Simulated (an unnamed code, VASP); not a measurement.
CsBe3Ge3: VASP beside the unnamed code

```
Cs Be Ge
1.0
     5.42130    0.00000    0.00000
     0.00000    5.42130    0.00000
     0.00000    0.00000    5.42130
Cs Be Ge
1 3 3
Direct
  0.00000 0.00000 0.00000
  0.00000 0.50000 0.50000
  0.50000 0.00000 0.50000
  0.50000 0.50000 0.00000
  0.50000 0.00000 0.00000
  0.00000 0.50000 0.00000
  0.00000 0.00000 0.50000
```

Change from the starting cell: species swapped into the Ca3PCl3 type (Pm-3m, No. 221).

Alike in both runs: functional PBE; k mesh 8 × 8 × 8; occupations gaussian, width 0.1 eV; no spin polarisation.

The unnamed code relaxed the structure, and its values are those at the end. VASP's run is a single point on that final structure, the one shown.

|  | VASP | unnamed code |
| --- | --- | --- |
| version | VASP 6.6.1 | unnamed code |
| potentials or method | VASP PAW PBE potentials, release 64 (Cs_sv, Be, Ge_d) | scalar-relativistic, plane waves, PAW |
| plane-wave cutoff (eV) | 520 | 420 |
| valence electrons in the cell | 57 | 57 |

```tsv
	VASP	unnamed code	unnamed code less VASP
gap on the k mesh at the Fermi level (eV)	none	none	-
pressure (GPa)	0.4	0.0	-0.41
```

A gap of «none» marks a metal or a gap that the smearing closes. With one functional, cell and mesh, what is left measures potentials, basis and numerics.

The runs have no spin-orbit coupling, so splittings on Cs are missing.

How long it took:

|  | VASP | unnamed code |
| --- | --- | --- |
| wall time | not given | 70 s |
| run on | 1 core | 1 thread |
| processor | Intel Xeon Platinum 8559C (Emerald Rapids) | Intel Xeon Platinum 8488C (Sapphire Rapids) |
| launch command | `mpirun -np 1 vasp_std > vasp.out` | `dft run input.yaml --threads 1 --pin off --max-ram 2048MiB --backend cpu --events-out ev --progress --plain --runs-dir out` |

Each run was timed once on a shared host, so it is rough. The unnamed code's time covers its whole relaxation, of 4 steps. The unnamed code was a development build. These times show the scale of the cost.
